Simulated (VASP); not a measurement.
# TiPd (Pm-3m) in VASP: further runs

The runs below take TiPd through electric field gradients, density of states, with PBEsol.

Everything below comes from runs of VASP 6.6.1. Logs are shortened: lines on timing, memory, paths and dates and some standing lists are left out, and cuts for length are marked.

## Step 1: The structure

The structure is cubic, space group Pm-3m (No. 221). Conventional cell: a = 3.133 Å, b = 3.133 Å, c = 3.133 Å, α = 90.00°, β = 90.00°, γ = 90.00°. Ti (site symmetry m-3m) has 8 Pd at 2.71 Å as nearest neighbours. Pd (site symmetry m-3m) is surrounded by 8 Ti at 2.71 Å.

The cell comes from a database or a generator and needn't be the stable form of this composition.

## Step 2: Electric field gradients, PBEsol

Contents of INCAR:

```
  PREC = Accurate
  ENCUT = 520
  EDIFF = 1E-8
  ISMEAR = -1
  SIGMA = 0.05
  LREAL = F
  LASPH = T
  NELM = 100
  ALGO = Normal
  ISIF = 2
  LWAVE = F
  LCHARG = F
  GGA = PS
  LEFG = T
  NBANDS = 18
```

Contents of KPOINTS:

```
regular mesh
0
Gamma
  13 13 13
```

Contents of POSCAR:

```
TiPd
1.0
    3.1328537599      0.0000000000      0.0000000000
    0.0000000000      3.1328537599      0.0000000000
    0.0000000000      0.0000000000      3.1328537599
Ti Pd
1 1
Direct
    0.5000000000      0.5000000000      0.5000000000
    0.0000000000      0.0000000000      0.0000000000
```

Potentials or basis: VASP PAW PBE potentials, release 64 (Ti_sv, Pd).

On the command line:

```sh
$ cat potpaw_PBE.64/Ti_sv/POTCAR potpaw_PBE.64/Pd/POTCAR > POTCAR
$ mpirun -np 1 vasp_std > vasp.out
```

OUTCAR:

```text
PREC = Accurate
   ENCUT = 520
   EDIFF = 1E-8
   ISMEAR = -1
   LREAL = F
   LASPH = T
   NELM = 100
   ISIF = 2
   GGA = PS

 ion  position               nearest neighbor table
   1  0.500  0.500  0.500-   2 2.71   2 2.71   2 2.71   2 2.71   2 2.71   2 2.71   2 2.71   2 2.71

   2  0.000  0.000  0.000-   1 2.71   1 2.71   1 2.71   1 2.71   1 2.71   1 2.71   1 2.71   1 2.71

  LATTYP: Found a simple cubic cell.
 ALAT       =     3.1328537599

  Lattice vectors:

 A1 = (   3.1328537599,   0.0000000000,   0.0000000000)
 A2 = (   0.0000000000,   3.1328537599,   0.0000000000)
 A3 = (   0.0000000000,   0.0000000000,   3.1328537599)

Analysis of symmetry for initial positions (statically):
=====================================================================
 Subroutine PRICEL returns:
 Original cell was already a primitive cell.

 Routine SETGRP: Setting up the symmetry group for a
 simple cubic supercell.

 Subroutine GETGRP returns: Found 48 space group operations
 (whereof 48 operations were pure point group operations)
 out of a pool of 48 trial point group operations.

The static configuration has the point symmetry O_h .

Analysis of symmetry for dynamics (positions and initial velocities):
=====================================================================
 Subroutine PRICEL returns:
 Original cell was already a primitive cell.

 Routine SETGRP: Setting up the symmetry group for a
 simple cubic supercell.

 Subroutine GETGRP returns: Found 48 space group operations
 (whereof 48 operations were pure point group operations)
 out of a pool of 48 trial point group operations.

The dynamic configuration has the point symmetry O_h .

 Subroutine INISYM returns: Found 48 space group operations
 (whereof 48 operations are pure point group operations),
 and found     1 'primitive' translations

----------------------------------------------------------------------------------------

                                     Primitive cell

  volume of cell :      30.7482

  direct lattice vectors                    reciprocal lattice vectors
     3.132853760  0.000000000  0.000000000     0.319197791  0.000000000  0.000000000
     0.000000000  3.132853760  0.000000000     0.000000000  0.319197791  0.000000000
     0.000000000  0.000000000  3.132853760     0.000000000  0.000000000  0.319197791

  length of vectors
     3.132853760  3.132853760  3.132853760     0.319197791  0.319197791  0.319197791

  position of ions in fractional coordinates (direct lattice)
     0.500000000  0.500000000  0.500000000
     0.000000000  0.000000000  0.000000000

  ion indices of the primitive-cell ions
   primitive index   ion index
                 1           1
                 2           2

----------------------------------------------------------------------------------------

 KPOINTS: regular mesh

Automatic generation of k-mesh.
 Grid dimensions read from file:
 generate k-points for:   13   13   13

 Generating k-lattice:

  Cartesian coordinates                     Fractional coordinates (reciprocal lattice)
     0.024553676  0.000000000  0.000000000     0.076923077  0.000000000  0.000000000
     0.000000000  0.024553676  0.000000000     0.000000000  0.076923077  0.000000000
     0.000000000  0.000000000  0.024553676     0.000000000  0.000000000  0.076923077

  Length of vectors
     0.024553676  0.024553676  0.024553676

  Shift w.r.t. Gamma in fractional coordinates (k-lattice)
     0.000000000  0.000000000  0.000000000

 Subroutine IBZKPT returns following result:
 ===========================================

 Found     84 irreducible k-points:

 Following reciprocal coordinates:
            Coordinates               Weight
  0.000000  0.000000  0.000000      1.000000
  0.076923  0.000000  0.000000      6.000000
  0.153846  0.000000  0.000000      6.000000
  0.230769  0.000000  0.000000      6.000000
  0.307692  0.000000  0.000000      6.000000
  0.384615  0.000000  0.000000      6.000000
[... 16 lines left out ...]
  0.307692  0.307692  0.000000     12.000000
  0.384615  0.307692  0.000000     24.000000
 [... further k-points ...]
   k-points           NKPTS =     84   k-points in BZ     NKDIM =     84   number of bands    NBANDS=     18
   number of dos      NEDOS =    301   number of ions     NIONS =      2
   total plane-waves  NPLWV =  13824
   dimension x,y,z NGX =    24 NGY =   24 NGZ =   24
   dimension x,y,z NGXF=    48 NGYF=   48 NGZF=   48
   ions per type =               1   1
   NGX,Y,Z   is equivalent  to a cutoff of  12.74, 12.74, 12.74 a.u.
   NGXF,Y,Z  is equivalent  to a cutoff of  25.47, 25.47, 25.47 a.u.
 SYSTEM =  unknown system
   PREC   = accura    normal or accurate (medium, high low for compatibility)
   ISTART =      0    job   : 0-new  1-cont  2-samecut
   ICHARG =      2    charge: 1-file 2-atom 10-const
   ISPIN  =      1    spin polarized calculation?
   LNONCOLLINEAR =      F non collinear calculations
   LSORBIT =      F    spin-orbit coupling
   LASPH  =      T    aspherical Exc in radial PAW
   ENCUT  =  520.0 eV  38.22 Ry    6.18 a.u.   5.83  5.83  5.83*2*pi/ulx,y,z
   NELM   =    100;   NELMIN=  2; NELMDL= -5     # of ELM steps
   EDIFF  = 0.1E-07   stopping-criterion for ELM
   LREAL  =      F    real-space projection
   EDIFFG = 0.1E-06   stopping-criterion for IOM
   NSW    =      0    number of steps for IOM
   IBRION =     -1    ionic relax: 0-MD 1-quasi-New 2-CG
   NFREE  =      0    steps in history (QN), initial steepest desc. (CG)
   ISIF   =      2    stress and relaxation
   ISYM   =      2    0-nonsym 1-usesym 2-fastsym
   POTIM  = 0.5000    time-step for ionic-motion
   TEBEG  =    0.0;   TEEND  =   0.0 temperature during run
   PSTRESS=    0.0 pullay stress
   NELECT =      22.0000    total number of electrons
   NUPDOWN=      -1.0000    fix difference up-down
   EMIN   =  10.00;   EMAX   =-10.00  energy-range for DOS
   EFERMI =   0.00;   METHOD = LEGACY
   ISMEAR =    -1;   SIGMA  =   0.05  broadening in eV -4-tet -1-fermi 0-gaus
   EFERMI_NEDOS =   21; number of points for ismear=-14 and -15
   IALGO  =     38    algorithm
   IMIX   =      4    mixing-type and parameters
     AMIX     =   0.40;   BMIX     =  1.00
     AMIX_MAG =   1.60;   BMIX_MAG =  1.00
  volume/ion in A,a.u.               =      15.37       103.75
  Fermi-wavevector in a.u.,A,eV,Ry     =   1.464229  2.766991 29.170427  2.143966
  Thomas-Fermi vector in A             =   2.580230
   LORBIT       =      0    0 simple, 1 ext, 2 COOP (PROOUT), +10 PAW based schemes
   GGA     = PS    functional components
   LHFCALC =     F    Hartree Fock is set to
   AEXX    =    0.0000 exact exchange contribution
   IVDW    =     0    specifies the selected vdW correction
   LEPSILON=     F    determine dielectric tensor
   LRPA    =     F    only Hartree local field effects (RPA)
 non-spin polarized calculation
  energy-cutoff  :      520.00
  volume of cell :       30.75
 maximum number of plane-waves:       845
 NGX is ok and might be reduce to    24
   NGX = 11   NGY = 11   NGZ = 11

 number of electron      22.0000004 magnetization

 Free energy of the ion-electron system (eV)
  ---------------------------------------------------
  ext. energy  EPLUGINS =         0.00000000
  ---------------------------------------------------
  free energy    TOTEN  =       -15.26784749 eV

  energy without entropy =      -15.24417841  energy(sigma->0) =      -15.25601295

 E-fermi :  10.1149     XC(G=0): -12.6947

 val. band max:       10.1085196541   @ k =   0.3846   0.3846   0.0769
 cond. band min:      10.1158585552   @ k =   0.4615   0.2308   0.0000
 fundamental gap:      0.0073389011
 Fermi energy:        10.1148910521

 k-point     1 :       0.0000    0.0000    0.0000
  band No.  band energies     occupation
      1     -47.1357      2.00000
      2     -23.3808      2.00000
      3     -23.3808      2.00000
      4     -23.3808      2.00000
      5       2.5604      2.00000
      6       4.7252      2.00000
[... 10 lines left out ...]
     17      18.2895      0.00000
     18      18.2895      0.00000

 k-point     2 :       0.0769    0.0000    0.0000
  band No.  band energies     occupation
      1     -47.1347      2.00000
      2     -23.3919      2.00000
      3     -23.3802      2.00000
      4     -23.3802      2.00000
      5       2.6719      2.00000
      6       4.7673      2.00000
[... 10 lines left out ...]
     17      18.5824      0.00000
     18      18.5824      0.00000
[... 442 lines left out ...]
 k-point    24 :       0.3846    0.3077    0.0000
  band No.  band energies     occupation
      1     -47.1090      2.00000
      2     -23.5285      2.00000
      3     -23.4885      2.00000
      4     -23.3599      2.00000
      5       4.8335      2.00000
      6       5.1474      2.00000
[... 10 lines left out ...]
     17      18.2824      0.00000
     18      21.2283      0.00000

 [... further k-points ...]
[... 5 lines left out ...]
  --------------------------------------------------------------------------------------
  -------------------------------------------------------------------------------------
  Total       -0.0180588     -0.0180588     -0.0180588     -0.0000000      0.0000000     -0.0000000
  in kB       -0.9409773     -0.9409773     -0.9409773     -0.0000000      0.0000000     -0.0000000
  external PRESSURE =      -0.9409773 kB  Pullay stress =       0.0000000 kB

 VOLUME and BASIS-vectors are now :
 -----------------------------------------------------------------------------
  energy-cutoff  :      520.00
  volume of cell :       30.75
      direct lattice vectors                 reciprocal lattice vectors
     3.132853760  0.000000000  0.000000000     0.319197791  0.000000000  0.000000000
     0.000000000  3.132853760  0.000000000     0.000000000  0.319197791  0.000000000
     0.000000000  0.000000000  3.132853760     0.000000000  0.000000000  0.319197791

 POSITION                                       TOTAL-FORCE (eV/Angst)
 -----------------------------------------------------------------------------------
      1.56643      1.56643      1.56643         0.000000      0.000000      0.000000
      0.00000      0.00000      0.00000         0.000000      0.000000      0.000000
 -----------------------------------------------------------------------------------
    total drift:                                0.000000      0.000000     -0.000000

  FREE ENERGIE OF THE ION-ELECTRON SYSTEM (eV)
  ---------------------------------------------------
  free  energy   TOTEN  =       -15.2678474889 eV

  energy  without entropy=      -15.2441784101  energy(sigma->0) =      -15.25601295

 Electric field gradients (V/A^2)
---------------------------------------------------------------------
 ion       V_xx      V_yy      V_zz      V_xy      V_xz      V_yz
---------------------------------------------------------------------
   1       0.000     0.000     0.000     0.000     0.000    -0.000
   2       0.000     0.000     0.000    -0.000    -0.000     0.000
---------------------------------------------------------------------

 Electric field gradients after diagonalization (V/A^2)
 (convention: |V_zz| > |V_xx| > |V_yy|)
----------------------------------------------------------------------
 ion       V_xx      V_yy      V_zz     asymmetry (V_yy - V_xx)/ V_zz
----------------------------------------------------------------------
   1       0.000     0.000     0.000      -0.361
   2       0.000     0.000     0.000      -0.457
----------------------------------------------------------------------

           NMR quadrupolar parameters

 Cq : quadrupolar parameter    Cq=e*Q*V_zz/h
 eta: asymmetry parameters     (V_yy - V_xx)/ V_zz
 Q  : nuclear electric quadrupole moment in mb (millibarn)
----------------------------------------------------------------------
 ion       Cq(MHz)       eta       Q (mb)
----------------------------------------------------------------------
   1       0.000      -0.361       1.000
   2       0.000      -0.457       1.000
----------------------------------------------------------------------
```

It took 24 s on 1 thread of Intel Xeon 6975P-C, shared host; peak memory 0.17 GiB.

What came out:

| Quantity | Value |
| --- | --- |
| Free energy | -15.2678 eV |
| Pressure | -0.1 GPa |
| Band gap on the k mesh | none (metal or under the smearing width) |

Levels at points of the mesh, in eV from the Fermi level:
```csv
k point,band 8,band 9,band 10,band 11,band 12,band 13,band 14,band 15
"(0.00, 0.00, 0.00)",-3.14,-3.14,-3.14,0.48,0.48,2.25,2.25,2.25
```

Electric field gradients, principal values (V/Å²):
| atom | Vxx | Vyy | Vzz |
| --- | --- | --- | --- |
| 1 Ti | 0.000 | 0.000 | 0.000 |
| 2 Pd | 0.000 | 0.000 | 0.000 |

Caveat: the PAW data sets were made with another functional, which shifts forces and pressure a little.

(Continued in part 2 of 2.)
